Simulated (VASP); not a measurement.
# EuCuO2 (R-3m) in VASP: single point with r2SCAN+U

Aim: the single point of EuCuO2 with r2SCAN+U.

All numbers are computed with VASP 6.6.1; they aren't measurements. Logs are shortened: lines on timing, memory, paths and dates and some standing lists are left out, and cuts for length are marked.

### Step 1. The cell of the first run

The structure is trigonal, space group R-3m (No. 166). The conventional cell has a = 3.457 Å, b = 3.457 Å, c = 18.824 Å, α = 90.00°, β = 90.00°, γ = 120.00°. Cu (site symmetry -3m) has 6 O at 2.74 Å and 6 Cu at 3.46 Å and 6 Eu at 3.72 Å within 3.8 Å. Within 3.1 Å of Eu (site symmetry -3m) lie 6 O at 2.36 Å. Within 3.3 Å of O (site symmetry 3m) lie 3 Eu at 2.36 Å and 3 Cu at 2.74 Å and 3 O at 3.21 Å.

### Step 2. Single point, r2SCAN+U, collinear spin, ferromagnetic start

Contents of POSCAR:

```
EuCuO2
1.0
    1.7283740400      0.9978772200      6.2746573100
   -1.7283740400      0.9978772200      6.2746573100
    0.0000000000     -1.9957544400      6.2746573100
Cu Eu O
1 1 2
Direct
    0.5000000000      0.5000000000      0.5000000000
    0.0000000000      0.0000000000      0.0000000000
    0.2667000000      0.2667000000      0.2667000000
    0.7333000000      0.7333000000      0.7333000000
```

Contents of INCAR.step1:

```
SYSTEM = EuCuO2
  ALGO = Normal
  EDIFF = 1E-4
  ENCUT = 520
  GGA = PE
  ISMEAR = 0
  ISPIN = 2
  LASPH = .True.
  LCHARG = .False.
  LDAU = .True.
  LDAUJ = 0 0 0
  LDAUL = -1 3 -1
  LDAUTYPE = 2
  LDAUU = 0 3 0
  LMAXMIX = 6
  LREAL = .False.
  LWAVE = .True.
  MAGMOM = 0 6 0 0
  NBANDS = 32
  NELM = 150
  PREC = Accurate
  SIGMA = 0.05
```

Contents of INCAR.step2:

```
SYSTEM = EuCuO2
  ALGO = Normal
  EDIFF = 1E-7
  ENCUT = 520
  ISIF = 2
  ISMEAR = 0
  ISPIN = 2
  ISTART = 1
  LASPH = .True.
  LCHARG = .False.
  LDAU = .True.
  LDAUJ = 0 0 0
  LDAUL = -1 3 -1
  LDAUPRINT = 1
  LDAUTYPE = 2
  LDAUU = 0 3 0
  LMAXMIX = 6
  LMIXTAU = .True.
  LORBIT = 11
  LREAL = .False.
  LWAVE = .False.
  MAGMOM = 0 6 0 0
  METAGGA = R2SCAN
  NBANDS = 32
  NELM = 150
  PREC = Accurate
  SIGMA = 0.05
```

Contents of KPOINTS:

```
k-points
0
Gamma
  6 6 6
  0 0 0
```

Potentials or basis: VASP PAW PBE potentials, release 64 (Cu, Eu, O).

On the command line:

```
cat potpaw_PBE.64/Cu/POTCAR potpaw_PBE.64/Eu/POTCAR potpaw_PBE.64/O/POTCAR > POTCAR
cp INCAR.step1 INCAR
mpirun -np 1 vasp_std > vasp.out
cp INCAR.step2 INCAR
mpirun -np 1 vasp_std > vasp.out
```

OUTCAR:

```text
SYSTEM = EuCuO2
   EDIFF = 1E-7
   ENCUT = 520
   ISIF = 2
   ISMEAR = 0
   ISPIN = 2
   ISTART = 1
   LASPH = .True.
   LORBIT = 11
   LREAL = .False.
   METAGGA = R2SCAN
   NELM = 150
   PREC = Accurate

 ion  position               nearest neighbor table
   1  0.500  0.500  0.500-
   2  0.000  0.000  0.000-   4 2.36   4 2.36   3 2.36   3 2.36   4 2.36   3 2.36
   3  0.267  0.267  0.267-   2 2.36   2 2.36   2 2.36
   4  0.733  0.733  0.733-   2 2.36   2 2.36   2 2.36

  LATTYP: Found a trigonal (rhomboedric) cell.
 ALAT       =     6.5844027919
 COS(alpha) =     0.8621925534

  Lattice vectors:

 A1 = (   1.7283740400,   0.9978772200,   6.2746573100)
 A2 = (  -1.7283740400,   0.9978772200,   6.2746573100)
 A3 = (   0.0000000000,  -1.9957544400,   6.2746573100)

Analysis of symmetry for initial positions (statically):
=====================================================================
 Subroutine PRICEL returns:
 Original cell was already a primitive cell.

 Routine SETGRP: Setting up the symmetry group for a
 trigonal (rhombohedral) supercell.

 Subroutine GETGRP returns: Found 12 space group operations
 (whereof 12 operations were pure point group operations)
 out of a pool of 12 trial point group operations.

The static configuration has the point symmetry D_3d.

Analysis of symmetry for dynamics (positions and initial velocities):
=====================================================================
 Subroutine PRICEL returns:
 Original cell was already a primitive cell.

 Routine SETGRP: Setting up the symmetry group for a
 trigonal (rhombohedral) supercell.

 Subroutine GETGRP returns: Found 12 space group operations
 (whereof 12 operations were pure point group operations)
 out of a pool of 12 trial point group operations.

[... 195 lines left out ...]
  o =  0.9890  v =  0.7225  0.0000 -0.0000  0.6913 -0.0000 -0.0000  0.0000  0.0000  0.0000  0.0000  0.0000  0.0000  0.0000  0.0000      0.0000  0.0000  0.0000  0.0000  0.0000  0.0000  0.0000  0.0000  0.0000  0.0000  0.0000  0.0000  0.0000  0.0000
  o =  0.9932  v =  0.0000 -0.4050 -0.0000  0.0000  0.9143  0.0000 -0.0000  0.0000  0.0000  0.0000  0.0000  0.0000  0.0000  0.0000      0.0000  0.0000  0.0000  0.0000  0.0000  0.0000  0.0000  0.0000  0.0000  0.0000  0.0000  0.0000  0.0000  0.0000
  o =  0.9932  v =  0.0000 -0.0000  0.9143  0.0000  0.0000 -0.4050 -0.0000  0.0000  0.0000  0.0000  0.0000  0.0000  0.0000  0.0000      0.0000  0.0000  0.0000  0.0000  0.0000  0.0000  0.0000  0.0000  0.0000  0.0000  0.0000  0.0000  0.0000  0.0000
  o =  0.9941  v =  0.0000 -0.0000  0.0000 -0.0000  0.0000 -0.0000  1.0000  0.0000  0.0000  0.0000  0.0000  0.0000  0.0000  0.0000      0.0000  0.0000  0.0000  0.0000  0.0000  0.0000  0.0000  0.0000  0.0000  0.0000  0.0000  0.0000  0.0000  0.0000
  o =  0.9981  v =  0.0000 -0.9143  0.0000  0.0000 -0.4050  0.0000 -0.0000  0.0000  0.0000  0.0000  0.0000  0.0000  0.0000  0.0000      0.0000  0.0000  0.0000  0.0000  0.0000  0.0000  0.0000  0.0000  0.0000  0.0000  0.0000  0.0000  0.0000  0.0000
  o =  0.9981  v = -0.0000 -0.0000 -0.4050 -0.0000 -0.0000 -0.9143 -0.0000  0.0000  0.0000  0.0000  0.0000  0.0000  0.0000  0.0000      0.0000  0.0000  0.0000  0.0000  0.0000  0.0000  0.0000  0.0000  0.0000  0.0000  0.0000  0.0000  0.0000  0.0000

 number of electron      40.0000002 magnetization       6.0000000

 Free energy of the ion-electron system (eV)
  ---------------------------------------------------
  ext. energy  EPLUGINS =         0.00000000
  ---------------------------------------------------
  free energy    TOTEN  =       -68.35298073 eV

  energy without entropy =      -68.35298073  energy(sigma->0) =      -68.35298073

 E-fermi :   2.2215     XC(G=0): -10.7958

 val. band max:        1.9616130620   @ k =   0.5000   0.0000   0.0000
 cond. band min:       2.4163666051   @ k =   0.0000   0.0000   0.0000
 fundamental gap:      0.4547535431
 Fermi energy:         2.2214740072

 spin component 1

 k-point     1 :       0.0000    0.0000    0.0000
  band No.  band energies     occupation
      1     -40.7331      1.00000
      2     -19.3042      1.00000
      3     -18.1172      1.00000
      4     -18.1172      1.00000
      5     -15.9164      1.00000
      6     -14.4341      1.00000
[... 1673 lines left out ...]
     31      11.8660      0.00000
     32      12.2611      0.00000

 [... further k-points ...]
[... 5 lines left out ...]
  --------------------------------------------------------------------------------------
  -------------------------------------------------------------------------------------
  Total       -1.2082021     -1.2082021     -7.8525659      0.0000000      0.0000000      0.0000000
  in kB      -29.8122033    -29.8122034   -193.7608652      0.0000000      0.0000000      0.0000000
  external PRESSURE =     -84.4617573 kB  Pullay stress =       0.0000000 kB

 VOLUME and BASIS-vectors are now :
 -----------------------------------------------------------------------------
  energy-cutoff  :      520.00
  volume of cell :       64.93
      direct lattice vectors                 reciprocal lattice vectors
     1.728374040  0.997877220  6.274657310     0.289289233  0.167021216  0.053123751
    -1.728374040  0.997877220  6.274657310    -0.289289233  0.167021216  0.053123751
     0.000000000 -1.995754440  6.274657310     0.000000000 -0.334042432  0.053123751

 POSITION                                       TOTAL-FORCE (eV/Angst)
 -----------------------------------------------------------------------------------
      0.00000      0.00000      9.41199         0.000000     -0.000000      0.000000
      0.00000      0.00000      0.00000        -0.000000      0.000000      0.000000
      0.00000      0.00000      5.02035         0.000000     -0.000000     -0.039395
      0.00000      0.00000     13.80362         0.000000      0.000000      0.039395
 -----------------------------------------------------------------------------------
    total drift:                               -0.000000     -0.000000     -0.000000

  FREE ENERGIE OF THE ION-ELECTRON SYSTEM (eV)
  ---------------------------------------------------
  free  energy   TOTEN  =       -68.3529807305 eV

  energy  without entropy=      -68.3529807305  energy(sigma->0) =      -68.35298073

 total charge

# of ion       s       p       d       f       tot
--------------------------------------------------
    1        0.140   0.072   9.435   0.000   9.646
    2        2.057   5.798   0.548   6.155  14.557
    3        1.569   3.401   0.000   0.000   4.970
    4        1.569   3.401   0.000   0.000   4.970
--------------------------------------------------
tot          5.334  12.671   9.983   6.155  34.143

 magnetization (x)

# of ion       s       p       d       f       tot
--------------------------------------------------
    1        0.001   0.000  -0.034   0.000  -0.033
    2       -0.019  -0.169   0.073   6.017   5.902
    3       -0.003  -0.069   0.000   0.000  -0.073
    4       -0.003  -0.069   0.000   0.000  -0.073
--------------------------------------------------
tot         -0.025  -0.308   0.039   6.017   5.724
```

OUTCAR.step1:

```text
SYSTEM = EuCuO2
   EDIFF = 1E-4
   ENCUT = 520
   GGA = PE
   ISMEAR = 0
[... 1935 lines left out ...]
      0.00000      0.00000      9.41199         0.000000      0.000000      0.000000
      0.00000      0.00000      0.00000         0.000000      0.000000      0.000000
      0.00000      0.00000      5.02035         0.000000      0.000000     -0.148423
      0.00000      0.00000     13.80362         0.000000     -0.000000      0.148423
 -----------------------------------------------------------------------------------
    total drift:                               -0.000000     -0.000000     -0.000000

  FREE ENERGIE OF THE ION-ELECTRON SYSTEM (eV)
  ---------------------------------------------------
  free  energy   TOTEN  =       -30.2543235481 eV

  energy  without entropy=      -30.2543166064  energy(sigma->0) =      -30.25432008
```

OSZICAR.step1:

```text
N       E                     dE             d eps       ncg     rms          rms(c)
DAV:   1     0.327269249609E+03    0.32727E+03   -0.16260E+04  5824   0.543E+03
DAV:   2     0.271235231286E+02   -0.30015E+03   -0.25963E+03  5592   0.608E+02
[... 25 lines left out ...]
DAV:  28    -0.302421440779E+02    0.42483E-02   -0.20502E-03  6400   0.310E+00    0.542E+00
DAV:  29    -0.302455864471E+02   -0.34424E-02   -0.11355E-03  6192   0.144E+00    0.464E+00
DAV:  30    -0.302521484951E+02   -0.65620E-02   -0.42281E-03  6032   0.387E+00    0.242E+00
DAV:  31    -0.302541406807E+02   -0.19922E-02   -0.38928E-03  7216   0.297E+00    0.986E-01
DAV:  32    -0.302542675539E+02   -0.12687E-03   -0.70179E-04  5808   0.513E-01    0.636E-01
DAV:  33    -0.302543235481E+02   -0.55994E-04   -0.50319E-04  4688   0.685E-01
   1 F= -.30254324E+02 E0= -.30254320E+02  d E =-.694170E-05  mag=     5.9967
```

Run time: 61 min. Hardware: 1 thread of Intel Xeon Platinum 8259CL at 2.50GHz (Skylake/Cascade Lake), shared host; peak memory 0.59 GiB.

Results:

```yaml
Free_energy: -68.3530 eV
Pressure: -8.4 GPa
Largest_force: 0.039 eV/Å
Band_gap_on_the_k_mesh: 0.45 eV (least direct gap 0.69 eV)
Net_moment: 6.00 μB per cell
Site_moments: Cu -0.03; Eu +5.90; O -0.07 μB
Valence_electrons_inside_the_program's_atomic_spheres: Cu 9.65; Eu 14.56; O 4.97
```

Forces in eV/Å, atoms in the order of the input:
```
Cu   0.000  0.000  0.000
Eu   0.000  0.000  0.000
O    0.000  0.000 -0.039
O    0.000  0.000  0.039
```

Eigenvalues of the final occupation matrices:
| site | spin | trace | eigenvalues |
| --- | --- | --- | --- |
| site 2 f | 1 | 6.09 | 0.13 0.99 0.99 0.99 0.99 1.00 1.00 |
| site 2 f | 2 | 0.07 | 0.00 0.00 0.00 0.01 0.02 0.02 0.02 |

Caveat: the stress differs along the axes, from -19 to -3 GPa; semilocal functionals underestimate gaps; the PAW data sets were made with another functional, which shifts forces and pressure a little; spin-orbit coupling is left out, which moves the levels of the heavy elements.
